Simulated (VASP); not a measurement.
Level of theory: HSE06 screened hybrid, VASP's PBE PAW potentials (set 64) (plane waves; VASP 6.6.1).

A VASP calculation is set up with these files.

### POSCAR
```
Ga37N35
1.0
  4.8683178927  -8.4321738171   0.0000000000
  4.8683178927   8.4321738171   0.0000000000
  0.0000000000   0.0000000000  10.5562839806
Ga N
37 35
Cartesian
  1.6410421396  -0.9526051909   2.6136052574
  1.6126863553   0.9424011526   0.0267367724
  1.5868022510  -0.9124271964   7.9509226753
  1.6182654481   0.9415499288   5.2728768114
  3.2670984318   1.8640601399   2.6170102713
  3.2493098528   3.7481247605   0.0226531637
  3.2103009412   1.8986704307   7.9512166531
  3.2617668862   3.7523420077   5.2797247689
  4.8689126936   4.6822173330   2.6318679253
  4.8690370543   6.5550133803   0.0238781465
  4.8739170537   4.6841988247   7.9268368561
  4.8685074889   6.5444563130   5.2783843879
  3.2430573490  -3.7241003969   2.6130539872
  3.2205939147  -1.8892093057  10.4518882161
  3.2510826352  -3.7946706230   7.9499627080
  3.0336963638  -1.9921787145   5.4554777829
  4.8724324757  -0.9370929001   2.2857543671
  4.8688620134   0.9708246259  10.4523433165
  4.8886937689  -0.9327257618   4.5185925559
  4.8839259759  -0.9342249719   7.8750286453
  4.8343867306   1.1685692804   5.4395942501
  6.4673151953   1.8631842967   2.6178591116
  6.4914911451   3.7473940038   0.0253861233
  6.5329537951   1.8996959475   7.9478734705
  6.4831126629   3.7511096615   5.2776673238
  4.8650942294  -6.5601754365   2.6536577000
  4.8692328770  -4.6962858838   0.0259598985
  4.8694875080  -6.5592797955   7.9222593832
  4.8728703634  -4.6906628364   5.2728768547
  6.4980589913  -3.7268083566   2.6166039462
  6.5228893029  -1.8924497766  10.4505838711
  6.4992882051  -3.7970703362   7.9507592915
  6.6828537945  -2.0205838833   5.4388409009
  8.0950057151  -0.9558185852   2.6178473223
  8.1219401595   0.9401824385   0.0257244976
  8.1608953239  -0.9173556999   7.9470131819
  8.1086553884   0.9314225365   5.2749883279
  1.5910264997  -0.9367254319   4.6136496753
  1.6222056952   0.9350552055   2.0106249644
  1.5919237414  -0.9155059525   9.9092393799
  1.6214492063   0.9403900698   7.2560772700
  3.2070847829   1.9207382669   4.6097868354
  3.2479767613   3.7454688686   1.9965388058
  3.2094169384   1.8898075364   9.9096296869
  3.2578588586   3.7494064829   7.2610962721
  4.8747962505   4.6842581990   4.6187185643
  4.8693665775   6.5569309114   1.9999478923
  4.8714026517   4.6838341677   9.9119382269
  4.8771105602   6.5521825587   7.2580566598
  3.2331976976  -3.7721654370   4.6142728813
  3.1838038407  -1.9094156325   1.8447195172
  3.2493481105  -3.7860201799   9.9087345658
  3.2017816405  -1.9014391847   7.3990971707
  4.8674345564   1.0109310684   1.8410030718
  4.8716125225  -0.9370983760   9.8738037176
  4.8720610630   1.0017736905   7.3972598315
  6.5009029760   1.8995974040   4.6184048294
  6.4932525050   3.7458276238   2.0014682822
  6.5269010520   1.8908928179   9.9076797745
  6.4931691920   3.7526059963   7.2583857340
  4.8582321347  -6.5637545166   4.6341483563
  4.8686004757  -4.6837161333   2.0106340903
  4.8672826303  -6.5590751382   9.9126578119
  4.8730780414  -4.6895934436   7.2559024833
  6.5190693924  -3.8091110462   4.6100445776
  6.5581115951  -1.9140343666   1.8397526114
  6.4891548598  -3.7893236155   9.9086355109
  6.5557421253  -1.9102573801   7.3970512995
  8.1490735876  -0.9435027090   4.6175195921
  8.1094274944   0.9330259961   2.0113919460
  8.1492447479  -0.9159486281   9.9062513942
  8.1193324245   0.9378211313   7.2568864493
```

### INCAR
```
# general
SYSTEM   = Ga37N35
PREC     = Normal
ENCUT    = 400
LREAL    = Auto
LASPH    = .TRUE.
ISYM     = 0
NELECT   = 288.0

# electronic loop
EDIFF    = 1E-5
NELM     = 50
NELMIN   = 4
ALGO     = Normal
LMAXMIX  = 4

# smearing
ISMEAR   = 0
SIGMA    = 0.05

# functional
GGA      = PE
LHFCALC  = .TRUE.
AEXX     = 0.25
HFSCREEN = 0.2
PRECFOCK = Fast

# ions
ISIF     = 0

# output
LWAVE    = .FALSE.
LCHARG   = .FALSE.
```

KPOINTS:
```
Automatic mesh
0
Gamma
1 1 1
0 0 0
```

POTCAR, in this order: Ga N (PBE.64 set). Program: vasp_gam. Read from the step before: WAVECAR.

What VASP printed:

**OSZICAR**
```
       N       E                     dE             d eps       ncg     rms          rms(c)
DAV:   1    -0.504977414132E+03   -0.50498E+03   -0.24755E+01   375   0.125E+01    0.100E+01
DAV:   2    -0.504949644317E+03    0.27770E-01   -0.12894E+00   435   0.294E+00    0.683E+00
DAV:   3    -0.504845205756E+03    0.10444E+00   -0.10898E+00   417   0.270E+00    0.484E+00
DAV:   4    -0.505240073969E+03   -0.39487E+00   -0.72252E-01   426   0.258E+00    0.296E+00
DAV:   5    -0.504984643093E+03    0.25543E+00   -0.86033E-01   435   0.228E+00    0.171E+00
DAV:   6    -0.504976637270E+03    0.80058E-02   -0.28727E-01   408   0.120E+00    0.111E+00
DAV:   7    -0.505047996267E+03   -0.71359E-01   -0.51795E-02   408   0.686E-01    0.230E+00
DAV:   8    -0.504941629744E+03    0.10637E+00   -0.53413E-01   462   0.218E+00    0.217E+00
DAV:   9    -0.504827541019E+03    0.11409E+00   -0.87739E-01   399   0.231E+00    0.192E+00
DAV:  10    -0.505235899722E+03   -0.40836E+00   -0.31870E-01   417   0.173E+00    0.187E+00
DAV:  11    -0.505018222086E+03    0.21768E+00   -0.62683E-01   462   0.208E+00    0.112E+00
DAV:  12    -0.504981505260E+03    0.36717E-01   -0.31836E-01   399   0.128E+00    0.754E-01
DAV:  13    -0.505041491386E+03   -0.59986E-01   -0.41541E-02   426   0.494E-01    0.153E+00
DAV:  14    -0.505076549334E+03   -0.35058E-01   -0.21771E-01   471   0.142E+00    0.177E+00
DAV:  15    -0.504897718859E+03    0.17883E+00   -0.51141E-01   426   0.187E+00    0.745E-01
DAV:  16    -0.505137220735E+03   -0.23950E+00   -0.12111E-01   408   0.823E-01    0.160E+00
DAV:  17    -0.505070770468E+03    0.66450E-01   -0.25671E-01   471   0.155E+00    0.115E+00
DAV:  18    -0.504991193142E+03    0.79577E-01   -0.29503E-01   399   0.131E+00    0.706E-01
DAV:  19    -0.505015046343E+03   -0.23853E-01   -0.77336E-02   417   0.610E-01    0.983E-01
DAV:  20    -0.505102719612E+03   -0.87673E-01   -0.78550E-02   435   0.884E-01    0.176E+00
DAV:  21    -0.504936593534E+03    0.16613E+00   -0.39466E-01   444   0.175E+00    0.847E-01
DAV:  22    -0.505052945722E+03   -0.11635E+00   -0.23902E-01   399   0.106E+00    0.148E+00
DAV:  23    -0.505109349568E+03   -0.56404E-01   -0.17860E-01   444   0.135E+00    0.129E+00
DAV:  24    -0.505003024386E+03    0.10633E+00   -0.32720E-01   408   0.145E+00    0.806E-01
DAV:  25    -0.504999724200E+03    0.33002E-02   -0.13289E-01   408   0.825E-01    0.677E-01
DAV:  26    -0.505089850105E+03   -0.90126E-01   -0.33537E-02   417   0.573E-01    0.167E+00
DAV:  27    -0.504992098258E+03    0.97752E-01   -0.29635E-01   444   0.159E+00    0.121E+00
DAV:  28    -0.504980943499E+03    0.11155E-01   -0.33841E-01   408   0.139E+00    0.118E+00
DAV:  29    -0.505130115319E+03   -0.14917E+00   -0.11651E-01   417   0.108E+00    0.137E+00
DAV:  30    -0.505021029821E+03    0.10909E+00   -0.30132E-01   444   0.147E+00    0.894E-01
DAV:  31    -0.504993436402E+03    0.27593E-01   -0.17823E-01   408   0.981E-01    0.545E-01
DAV:  32    -0.505064943532E+03   -0.71507E-01   -0.25222E-02   426   0.413E-01    0.147E+00
DAV:  33    -0.505044644419E+03    0.20299E-01   -0.19949E-01   471   0.136E+00    0.145E+00
DAV:  34    -0.504939409527E+03    0.10523E+00   -0.37792E-01   417   0.157E+00    0.794E-01
DAV:  35    -0.505127805322E+03   -0.18840E+00   -0.80667E-02   417   0.779E-01    0.143E+00
DAV:  36    -0.505047563769E+03    0.80242E-01   -0.23855E-01   471   0.143E+00    0.100E+00
DAV:  37    -0.504992390271E+03    0.55173E-01   -0.21980E-01   399   0.112E+00    0.576E-01
DAV:  38    -0.505035996787E+03   -0.43607E-01   -0.45258E-02   408   0.469E-01    0.117E+00
DAV:  39    -0.505085147587E+03   -0.49151E-01   -0.11629E-01   444   0.107E+00    0.162E+00
DAV:  40    -0.504929802031E+03    0.15535E+00   -0.37835E-01   426   0.167E+00    0.595E-01
DAV:  41    -0.505094469932E+03   -0.16467E+00   -0.13208E-01   399   0.775E-01    0.146E+00
DAV:  42    -0.505081744044E+03    0.12726E-01   -0.17873E-01   468   0.137E+00    0.116E+00
DAV:  43    -0.504996853176E+03    0.84891E-01   -0.27300E-01   399   0.130E+00    0.697E-01
DAV:  44    -0.505011592869E+03   -0.14740E-01   -0.90890E-02   408   0.673E-01    0.845E-01
DAV:  45    -0.505097881382E+03   -0.86289E-01   -0.54841E-02   408   0.752E-01    0.169E+00
DAV:  46    -0.504957859269E+03    0.14002E+00   -0.33976E-01   432   0.166E+00    0.928E-01
DAV:  47    -0.505029813600E+03   -0.71954E-01   -0.25481E-01   399   0.113E+00    0.136E+00
DAV:  48    -0.505112992040E+03   -0.83178E-01   -0.14852E-01   432   0.124E+00    0.129E+00
DAV:  49    -0.505008180420E+03    0.10481E+00   -0.30920E-01   441   0.143E+00    0.813E-01
DAV:  50    -0.504998638657E+03    0.95418E-02   -0.13844E-01   399   0.852E-01
   1 F= -.50499864E+03 E0= -.50499409E+03  d E =-.910233E-02
```

File OUTCAR:
```
------------------------ aborting loop EDIFF was not reached (unconverged)  ----------------------------
  volume of cell :      866.68
      direct lattice vectors                 reciprocal lattice vectors
     4.868317893 -8.432173817  0.000000000     0.102704879 -0.059296690  0.000000000
     4.868317893  8.432173817  0.000000000     0.102704879  0.059296690  0.000000000
     0.000000000  0.000000000 10.556283981     0.000000000  0.000000000  0.094730305
  FREE ENERGIE OF THE ION-ELECTRON SYSTEM (eV)
  ---------------------------------------------------
  free  energy   TOTEN  =      -504.9986386567 eV

  energy  without entropy=     -504.9895363232  energy(sigma->0) =     -504.99408749

  exchange ACFDT corr.  =         0.00000000  see jH, gK, PRB 81, 115126
```
(Selected blocks of OUTCAR.)

File stdout:
```
...
DAV:  31    -0.504993436402E+03    0.27593E-01   -0.17823E-01   408   0.981E-01    0.545E-01
DAV:  32    -0.505064943532E+03   -0.71507E-01   -0.25222E-02   426   0.413E-01    0.147E+00
DAV:  33    -0.505044644419E+03    0.20299E-01   -0.19949E-01   471   0.136E+00    0.145E+00
DAV:  34    -0.504939409527E+03    0.10523E+00   -0.37792E-01   417   0.157E+00    0.794E-01
DAV:  35    -0.505127805322E+03   -0.18840E+00   -0.80667E-02   417   0.779E-01    0.143E+00
DAV:  36    -0.505047563769E+03    0.80242E-01   -0.23855E-01   471   0.143E+00    0.100E+00
DAV:  37    -0.504992390271E+03    0.55173E-01   -0.21980E-01   399   0.112E+00    0.576E-01
DAV:  38    -0.505035996787E+03   -0.43607E-01   -0.45258E-02   408   0.469E-01    0.117E+00
DAV:  39    -0.505085147587E+03   -0.49151E-01   -0.11629E-01   444   0.107E+00    0.162E+00
DAV:  40    -0.504929802031E+03    0.15535E+00   -0.37835E-01   426   0.167E+00    0.595E-01
DAV:  41    -0.505094469932E+03   -0.16467E+00   -0.13208E-01   399   0.775E-01    0.146E+00
DAV:  42    -0.505081744044E+03    0.12726E-01   -0.17873E-01   468   0.137E+00    0.116E+00
DAV:  43    -0.504996853176E+03    0.84891E-01   -0.27300E-01   399   0.130E+00    0.697E-01
DAV:  44    -0.505011592869E+03   -0.14740E-01   -0.90890E-02   408   0.673E-01    0.845E-01
DAV:  45    -0.505097881382E+03   -0.86289E-01   -0.54841E-02   408   0.752E-01    0.169E+00
DAV:  46    -0.504957859269E+03    0.14002E+00   -0.33976E-01   432   0.166E+00    0.928E-01
DAV:  47    -0.505029813600E+03   -0.71954E-01   -0.25481E-01   399   0.113E+00    0.136E+00
DAV:  48    -0.505112992040E+03   -0.83178E-01   -0.14852E-01   432   0.124E+00    0.129E+00
DAV:  49    -0.505008180420E+03    0.10481E+00   -0.30920E-01   441   0.143E+00    0.813E-01
DAV:  50    -0.504998638657E+03    0.95418E-02   -0.13844E-01   399   0.852E-01

 -----------------------------------------------------------------------------
|                                                                             |
|           W    W    AA    RRRRR   N    N  II  N    N   GGGG   !!!           |
|           W    W   A  A   R    R  NN   N  II  NN   N  G    G  !!!           |
|           W    W  A    A  R    R  N N  N  II  N N  N  G       !!!           |
|           W WW W  AAAAAA  RRRRR   N  N N  II  N  N N  G  GGG   !            |
|           WW  WW  A    A  R   R   N   NN  II  N   NN  G    G                |
|           W    W  A    A  R    R  N    N  II  N    N   GGGG   !!!           |
|                                                                             |
|     The electronic self-consistency was not achieved in the given           |
|     number of steps (NELM). The forces and other quantities evaluated       |
|     might not be reliable so examine the results carefully. If you find     |
|     spurious results, we suggest increasing NELM, if you were close to      |
|     convergence or switching to a different ALGO or adjusting the           |
|     density mixing parameters otherwise.                                    |
|                                                                             |
 -----------------------------------------------------------------------------

   1 F= -.50499864E+03 E0= -.50499409E+03  d E =-.910233E-02
```

The run did not converge; its last values are not results.

The cell is charged, with a uniform compensating background. The supercell is sampled at Γ alone, which is coarse: total energies, pressure and levels can be off, energies of defects by several tenths of an eV.

The cell is a supercell with a defect, built from GaN (wurtzite): Ga_N, charge -2. The cell's shape comes from a PBE relaxation. The run is not spin-polarised, so no state with unpaired spins was tried.
